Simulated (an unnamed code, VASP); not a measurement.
# C (armchair C ribbon N=10 bare edges) in two plane-wave programs, part 2 of 3

One calculation is typed for both programs; each brings its own data sets. How far apart do they land? Of the first pair: The structure shown is the start of the unnamed-code relaxation below; VASP solves that cell, so the two are compared at the walk's first step.

VASP 6.6.1 and the unnamed code.

So far: Set-up; the unnamed code: relaxation, PBE.

### Step 3. VASP: single point, PBE, start cell, pair 1

Level of this step: PBE, zero-moment start; plane waves and PAW (C) (VASP).

The same cell, functional, mesh and smearing now go to VASP, with its own data sets.

Lines of VASP's logs that name or quote its potential files are left out.

Input file INCAR:

```
SYSTEM = C
PREC = Accurate
ENCUT = 520
EDIFF = 1E-06
NELM = 200
ISMEAR = -1
SIGMA = 0.05
LREAL = .FALSE.
ALGO = Normal
GGA = PE
NBANDS = 70
ISPIN = 2
MAGMOM = 0 -0 -0 0 0 0 -0 -0 0 0 -0 0 0 0 -0 -0 0 0 0 -0
LORBIT = 11
LWAVE = .FALSE.
LCHARG = .FALSE.
ISIF = 2
LASPH = .TRUE.
GGA_COMPAT = .FALSE.
KPAR = 4
```

Input file POSCAR:

```
C
1.0
   18.0680000000      0.0000000000      0.0000000000
    0.0000000000      7.0000000000      0.0000000000
    0.0000000000      0.0000000000      4.2600000000
C
20
Direct
    0.1937126411      0.5000000000      1.0000000000
    0.3298379455      0.5000000000      1.0000000000
    0.4659632776      0.5000000000      1.0000000000
    0.6020885820      0.5000000000      1.0000000000
    0.7382139141      0.5000000000      1.0000000000
    0.1937126411      0.5000000000      0.3333333333
    0.3298379455      0.5000000000      0.3333333333
    0.4659632776      0.5000000000      0.3333333333
    0.6020885820      0.5000000000      0.3333333333
    0.7382139141      0.5000000000      0.3333333333
    0.2617752933      0.5000000000      0.5000000000
    0.3979006254      0.5000000000      0.5000000000
    0.5340259298      0.5000000000      0.5000000000
    0.6701512619      0.5000000000      0.5000000000
    0.8062765663      0.5000000000      0.5000000000
    0.2617752933      0.5000000000      0.8333333333
    0.3979006254      0.5000000000      0.8333333333
    0.5340259298      0.5000000000      0.8333333333
    0.6701512619      0.5000000000      0.8333333333
    0.8062765663      0.5000000000      0.8333333333
```

Input file KPOINTS:

```
Automatic mesh
0
Gamma
1 1 19
0 0 0
```

PAW data sets: C (PBE family, release 64).

Launch:

```console
$ mpirun -np 4 vasp_std
```

Numbers of over 12 decimals in the logs are rounded to 6 here.

What it wrote:

```text
[banner, memory and clock lines left out]
running    4 mpi-ranks, on    1 nodes
 distrk:  each k-point on    1 cores,    4 groups
 distr:  one band on    1 cores,    1 groups

 POSCAR found type information on POSCAR C
 POSCAR found :  1 types and      20 ions
|                                                                             |
|               ----> ADVICE to this user running VASP <----                  |
|                                                                             |
|     You have a (more or less) 'large supercell' and for larger cells it     |
|     might be more efficient to use real-space projection operators.         |
|     Therefore, try LREAL= Auto in the INCAR file.                           |
|     Mind: For very accurate calculation, you might also keep the            |
|     reciprocal projection scheme (i.e. LREAL=.FALSE.).                      |
|                                                                             |

 LDA part: xc-table for (Slater+PW92), standard interpolation
 POSCAR, INCAR and KPOINTS ok, starting setup
 FFT: planning ... GRIDC
 FFT: planning ... GRID_SOFT
 FFT: planning ... GRID
 WAVECAR not read
 entering main loop
       N       E                     dE             d eps       ncg     rms          rms(c)
DAV:   1     0.541232272896E+03    0.54123E+03   -0.31992E+04  2808   0.918E+02
DAV:   2    -0.103999395066E+03   -0.64523E+03   -0.59529E+03  3894   0.224E+02
DAV:   3    -0.184029937202E+03   -0.80031E+02   -0.78685E+02  3592   0.789E+01
DAV:   4    -0.186174544828E+03   -0.21446E+01   -0.21369E+01  3776   0.157E+01
DAV:   5    -0.186227644351E+03   -0.53100E-01   -0.52998E-01  3928   0.219E+00    0.195E+01
DAV:   6    -0.177117355208E+03    0.91103E+01   -0.83680E+00  3458   0.881E+00    0.114E+01
DAV:   7    -0.174042775263E+03    0.30746E+01   -0.79638E+00  3256   0.872E+00    0.367E+00
DAV:   8    -0.173930540491E+03    0.11223E+00   -0.90772E-01  3436   0.361E+00    0.187E+00
DAV:   9    -0.173910001647E+03    0.20539E-01   -0.15988E-01  3330   0.136E+00    0.418E-01
DAV:  10    -0.173910383222E+03   -0.38157E-03   -0.12998E-02  3298   0.511E-01    0.264E-01
DAV:  11    -0.173916722967E+03   -0.63397E-02   -0.74760E-03  3036   0.289E-01    0.113E-01
DAV:  12    -0.173923067081E+03   -0.63441E-02   -0.29914E-03  3022   0.169E-01    0.723E-02
DAV:  13    -0.173925453048E+03   -0.23860E-02   -0.75984E-04  3062   0.813E-02    0.517E-02
DAV:  14    -0.173925767835E+03   -0.31479E-03   -0.13903E-04  3120   0.371E-02    0.236E-02
[...]
DAV:  19    -0.173926084003E+03   -0.62897E-05   -0.34887E-07  2624   0.195E-03    0.466E-03
DAV:  20    -0.173926113600E+03   -0.29597E-04   -0.49702E-06  2768   0.620E-03    0.264E-03
DAV:  21    -0.173926124992E+03   -0.11392E-04   -0.17614E-06  2478   0.378E-03    0.213E-03
DAV:  22    -0.173926132359E+03   -0.73670E-05   -0.14224E-06  2502   0.325E-03    0.136E-03
DAV:  23    -0.173926138280E+03   -0.59209E-05   -0.39080E-07  2424   0.178E-03    0.699E-04
DAV:  24    -0.173926146459E+03   -0.81791E-05   -0.75756E-07  2358   0.146E-03    0.438E-04
DAV:  25    -0.173926147508E+03   -0.10496E-05   -0.72010E-08  2420   0.676E-04    0.343E-04
DAV:  26    -0.173926147853E+03   -0.34430E-06   -0.29721E-08  2392   0.365E-04
   1 F= -.17392615E+03 E0= -.17390831E+03  d E =-.356789E-01  mag=    -0.0000
```

From OUTCAR (step 3):

```text
ion  position               nearest neighbor table
   1  0.194  0.500  0.000-  16 1.42   6 1.42
   2  0.330  0.500  0.000-  16 1.42   7 1.42  17 1.42
   3  0.466  0.500  0.000-  17 1.42  18 1.42   8 1.42
   4  0.602  0.500  0.000-  18 1.42   9 1.42  19 1.42
   5  0.738  0.500  0.000-  19 1.42  20 1.42  10 1.42
   6  0.194  0.500  0.333-  11 1.42   1 1.42
   7  0.330  0.500  0.333-  11 1.42   2 1.42  12 1.42
   8  0.466  0.500  0.333-  12 1.42  13 1.42   3 1.42
   9  0.602  0.500  0.333-  13 1.42   4 1.42  14 1.42
  10  0.738  0.500  0.333-  14 1.42  15 1.42   5 1.42
  11  0.262  0.500  0.500-   6 1.42   7 1.42  16 1.42
  12  0.398  0.500  0.500-   8 1.42  17 1.42   7 1.42
  13  0.534  0.500  0.500-   9 1.42   8 1.42  18 1.42
  14  0.670  0.500  0.500-  10 1.42  19 1.42   9 1.42
  15  0.806  0.500  0.500-  10 1.42  20 1.42
  16  0.262  0.500  0.833-   1 1.42   2 1.42  11 1.42
  17  0.398  0.500  0.833-   3 1.42  12 1.42   2 1.42
  18  0.534  0.500  0.833-   4 1.42   3 1.42  13 1.42
  19  0.670  0.500  0.833-   5 1.42  14 1.42   4 1.42
  20  0.806  0.500  0.833-   5 1.42  15 1.42

  LATTYP: Found a simple orthorhombic cell.
 ALAT       =     4.2600000000
 B/A-ratio  =     1.6431924883
 C/A-ratio  =     4.2413145540

 Subroutine GETGRP returns: Found  8 space group operations
 (whereof  2 operations were pure point group operations)

The static configuration has the point symmetry C_1h.
 The point group associated with its full space group is D_2h.

 Found     10 irreducible k-points:

   k-points           NKPTS =     10   k-points in BZ     NKDIM =     10   number of bands    NBANDS=     70

   dimension x,y,z NGX =   140 NGY =   54 NGZ =   32
   dimension x,y,z NGXF=   280 NGYF=  108 NGZF=   64

   ENCUT  =  520.0 eV  38.22 Ry    6.18 a.u.  33.59 13.02  7.92*2*pi/ulx,y,z

   NELECT =      80.0000    total number of electrons

 k-points in reciprocal lattice and weights: Automatic mesh
   0.00000000  0.00000000  0.00000000       0.053
   0.00000000  0.00000000  0.05263158       0.105
   0.00000000  0.00000000  0.10526316       0.105
   0.00000000  0.00000000  0.15789474       0.105
   0.00000000  0.00000000  0.21052632       0.105
   0.00000000  0.00000000  0.26315789       0.105
   0.00000000  0.00000000  0.31578947       0.105
   0.00000000  0.00000000  0.36842105       0.105
   0.00000000  0.00000000  0.42105263       0.105
   0.00000000  0.00000000  0.47368421       0.105

 average (electrostatic) potential at core
       1 -57.0577       2 -57.2741       3 -57.3926       4 -57.4353       5 -57.4256
       6 -57.0577       7 -57.2741       8 -57.3925       9 -57.4353      10 -57.4256
      11 -57.4256      12 -57.4353      13 -57.3926      14 -57.2741      15 -57.0577
      16 -57.4256      17 -57.4353      18 -57.3925      19 -57.2741      20 -57.0577

 E-fermi :  -2.4262

 spin component 1
 k-point     1 :       0.0000    0.0000    0.0000
  band No.  band energies     occupation
    ...
     35      -3.7277      1.00000
     36      -3.6880      1.00000
     37      -3.5918      1.00000
     38      -3.4148      1.00000
     39      -2.4393      0.56505
     40      -2.1623      0.00507
     41      -1.1674      0.00000
     42      -1.1180      0.00000
     43      -1.0771      0.00000
     44      -1.0181      0.00000
    ...

 k-point     2 :       0.0000    0.0000    0.0526
  band No.  band energies     occupation
    ...
     35      -3.7286      1.00000
     36      -3.6946      1.00000
     37      -3.5946      1.00000
     38      -3.5355      1.00000
     39      -2.6055      0.97304
     40      -2.2715      0.04335
     41      -1.1493      0.00000
     42      -1.1090      0.00000
     43      -1.0706      0.00000
     44      -0.8494      0.00000
    ...

 k-point     3 :       0.0000    0.0000    0.1053
  band No.  band energies     occupation
    ...
     36      -3.7307      1.00000
     37      -3.7080      1.00000
     38      -3.6073      1.00000
     39      -2.9693      0.99998
     40      -2.5292      0.88697
     41      -1.2407      0.00000
     42      -1.2015      0.00000
     43      -0.8451      0.00000
     44      -0.4770      0.00000
     45       0.1280      0.00000
    ...

 k-point     4 :       0.0000    0.0000    0.1579
  band No.  band energies     occupation
    ...
     36      -3.7298      1.00000
     37      -3.7143      1.00000
     38      -3.6596      1.00000
     39      -3.3668      1.00000
     40      -2.8505      0.99979
     41      -1.3841      0.00000
     42      -1.3465      0.00000
     43      -0.5698      0.00000
     44      -0.0648      0.00000
     45       0.3193      0.00000
    ...

 k-point     5 :       0.0000    0.0000    0.2105
  band No.  band energies     occupation
    ...
     36      -3.9351      1.00000
     37      -3.7181      1.00000
     38      -3.7027      1.00000
     39      -3.5682      1.00000
     40      -3.1963      1.00000
     41      -1.5676      0.00000
     42      -1.5316      0.00000
     43      -0.2788      0.00000
     44       0.1056      0.00000
     45       0.5470      0.00000
    ...

 k-point     6 :       0.0000    0.0000    0.2632
  band No.  band energies     occupation
    ...
     36      -4.3597      1.00000
     37      -3.6869      1.00000
     38      -3.6689      1.00000
     39      -3.6341      1.00000
     40      -3.5478      1.00000
     41      -1.7762      0.00000
     42      -1.7422      0.00000
     43       0.0150      0.00000
     44       0.0716      0.00000
     45       0.9960      0.00000
    ...

  Total       -3.1329198      0.3192138     -9.4119703      0.0000000     -0.0000000      0.0000000
  in kB       -9.3162716      0.9492367    -27.9880994      0.0000000     -0.0000000      0.0000000
  external PRESSURE =     -12.1183781 kB  Pullay stress =       0.0000000 kB

  energy-cutoff  :      520.00
  volume of cell :      538.79
      direct lattice vectors                 reciprocal lattice vectors
    18.068000000  0.000000000  0.000000000     0.055346469  0.000000000  0.000000000
     0.000000000  7.000000000  0.000000000     0.000000000  0.142857143  0.000000000
     0.000000000  0.000000000  4.260000000     0.000000000  0.000000000  0.234741784

 POSITION                                       TOTAL-FORCE (eV/Angst)
 -----------------------------------------------------------------------------------
      3.50000      3.50000      0.00000         1.096464      0.000000      6.937159
      5.95951      3.50000      0.00000        -0.079740     -0.000000      0.599800
      8.41902      3.50000      0.00000        -0.035904     -0.000000     -0.046282
     10.87854      3.50000      0.00000        -0.065075     -0.000000      0.051470
     13.33805      3.50000      0.00000         1.201366     -0.000000      0.366700
      3.50000      3.50000      1.42000         1.096464      0.000000     -6.937159
      5.95951      3.50000      1.42000        -0.079740     -0.000000     -0.599800
      8.41902      3.50000      1.42000        -0.035904     -0.000000      0.046282
     10.87854      3.50000      1.42000        -0.065075     -0.000000     -0.051470
     13.33805      3.50000      1.42000         1.201366     -0.000000     -0.366700
      4.72976      3.50000      2.13000        -1.201366     -0.000000      0.366700
      7.18927      3.50000      2.13000         0.065075     -0.000000      0.051470
      9.64878      3.50000      2.13000         0.035904      0.000000     -0.046282
     12.10829      3.50000      2.13000         0.079740     -0.000000      0.599800
     14.56780      3.50000      2.13000        -1.096464     -0.000000      6.937159
      4.72976      3.50000      3.55000        -1.201366      0.000000     -0.366700
      7.18927      3.50000      3.55000         0.065075     -0.000000     -0.051470
      9.64878      3.50000      3.55000         0.035904      0.000000      0.046282
     12.10829      3.50000      3.55000         0.079740      0.000000     -0.599800
     14.56780      3.50000      3.55000        -1.096464     -0.000000     -6.937159
 -----------------------------------------------------------------------------------
    total drift:                                0.000000      0.000000      0.000089

  FREE ENERGIE OF THE ION-ELECTRON SYSTEM (eV)
  ---------------------------------------------------
  free  energy   TOTEN  =      -173.9261478528 eV

  energy  without entropy=     -173.8904689585  energy(sigma->0) =     -173.90830841

 total charge
# of ion       s       p       d       tot
------------------------------------------
    1        0.851   1.578   0.000   2.429
    2        0.867   1.791   0.000   2.658
    3        0.865   1.794   0.000   2.659
    4        0.866   1.789   0.000   2.655
    5        0.868   1.754   0.000   2.622
    6        0.851   1.578   0.000   2.429
    7        0.867   1.791   0.000   2.658
    8        0.865   1.794   0.000   2.659
    9        0.866   1.789   0.000   2.655
   10        0.868   1.754   0.000   2.622
   11        0.868   1.754   0.000   2.622
   12        0.866   1.789   0.000   2.655
   13        0.865   1.794   0.000   2.659
   14        0.867   1.791   0.000   2.658
   15        0.851   1.578   0.000   2.429
   16        0.868   1.754   0.000   2.622
   17        0.866   1.789   0.000   2.655
   18        0.865   1.794   0.000   2.659
   19        0.867   1.791   0.000   2.658
   20        0.851   1.578   0.000   2.429
--------------------------------------------------
tot         17.264  34.823   0.000  52.088

 magnetization (x)
# of ion       s       p       d       tot
------------------------------------------
    1       -0.000  -0.000   0.000  -0.000
    2       -0.000  -0.000   0.000  -0.000
    3        0.000  -0.000   0.000   0.000
    4        0.000  -0.000   0.000  -0.000
    5       -0.000  -0.000   0.000  -0.000
    6       -0.000  -0.000   0.000  -0.000
    7       -0.000  -0.000   0.000  -0.000
    8        0.000  -0.000   0.000   0.000
    9        0.000  -0.000   0.000  -0.000
   10       -0.000  -0.000   0.000  -0.000
   11       -0.000  -0.000   0.000  -0.000
   12        0.000  -0.000   0.000  -0.000
   13        0.000  -0.000   0.000   0.000
   14       -0.000  -0.000   0.000  -0.000
   15       -0.000  -0.000   0.000  -0.000
   16       -0.000  -0.000   0.000  -0.000
   17        0.000  -0.000   0.000  -0.000
   18        0.000  -0.000   0.000   0.000
   19       -0.000  -0.000   0.000  -0.000
   20       -0.000  -0.000   0.000  -0.000
--------------------------------------------------
tot         -0.000  -0.000   0.000  -0.000

[... 3 further parts left out ...]
```

### Step 4. Comparison

Known differences besides the potentials themselves: the cutoff is 420 eV in the unnamed code and 520 eV in VASP. Total energies have different zeros and are not compared.

Forces on 7 of the 20 atoms, those with the largest forces and the largest differences (eV/Å; atoms numbered as in POSCAR):

```tsv
atom	unnamed code x, y, z	VASP x, y, z
C1	1.136, 0.000, 6.951	1.096, 0.000, 6.937
C5	1.208, 0.000, 0.358	1.201, 0.000, 0.367
C6	1.136, 0.000, -6.951	1.096, 0.000, -6.937
C11	-1.208, 0.000, 0.358	-1.201, 0.000, 0.367
C15	-1.136, 0.000, 6.951	-1.096, 0.000, 6.937
C16	-1.208, 0.000, -0.358	-1.201, 0.000, -0.367
C20	-1.136, 0.000, -6.951	-1.096, 0.000, -6.937
```

The forces differ by 12 meV/Å r.m.s., which is 0.6 % of the r.m.s. force of 1.849 eV/Å (both taken over all components). Moments aren't recorded for both runs of this pair, so they may hold unlike magnetic states.

### Step 5. The unnamed code: relaxation, PBE

This run makes the geometry at which the two programs are then compared. The cell compared in this pair holds 546.79 Å³, against 538.79 Å³ for the pair before.

The structure compared here is the end of the unnamed-code relaxation.

This is the run of step 2 again, met here at its other cell.

(Part 2 of 3 ends here.)

[Lines on the potential files, build, host, timing and source positions are cut from VASP's logs without a mark.]

[Logs are printed without paths, hosts, clocks, repeated set-up lines and the standing remarks that a program may print on its own settings, such as how far it seeks lower states.]

[Hosts, paths, dates, database ids (printed as entryN), source tags and the programs' standing remarks are cut or masked in the printed files.]

[VASP runs that did not converge can be left out without a line of their own.]
